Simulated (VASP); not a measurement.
# WO₃: self-consistent run

WO₃, molecule in box, 4 atoms in the cell. RevPBE; PAW potentials O, W_sv (PBE set).

The cell is changed on purpose: last atom moved by 0.08 Å along z.

What the run is for: forces.

## Input

INCAR:
```
SYSTEM = WO3
GGA = RE
ISMEAR = 0
SIGMA = 0.03
LWAVE = .False.
LCHARG = .False.
ISIF = 0
PREC = Accurate
LASPH = .True.
LREAL = .False.
ALGO = Normal
EDIFF = 1E-8
NELM = 120
GGA_COMPAT = .False.
ENCUT = 720
EFERMI = MIDGAP
NELMDL = -8
NBANDS = 40
ADDGRID = .False.
```

KPOINTS:
```
k-points
0
Gamma
  1 1 1
```

POSCAR:
```
WO3
1.0
   11.0000000000      0.0000000000      0.0000000000
    0.0000000000     12.0000000000      0.0000000000
    0.0000000000      0.0000000000     12.0000000000
O W
3 1
Direct
    0.4496136400      0.5255916700      0.6124708300
    0.5686318200      0.4082166700      0.4467291700
    0.4337318200      0.5952833300      0.3931958300
    0.4378954500      0.4798500000      0.4841208400
```

Commands:
```
cat potpaw_PBE.64/O/POTCAR potpaw_PBE.64/W_sv/POTCAR > POTCAR
mpirun -np 1 vasp_gam > vasp.out
```

## Result

- Gap on the mesh (eV): 1.638
- Fermi level (eV): -6.027

Levels at the zone centre (eV from the valence top there):

| 1 | 2 | 3 |
|---|---|---|
| -0.429 | 0.000 | 1.638 |

The largest force is 7.371 eV/A.

VASP 6.6.1 took 203 s on 1 core (Intel Xeon 6975P-C (Granite Rapids)), a shared host.
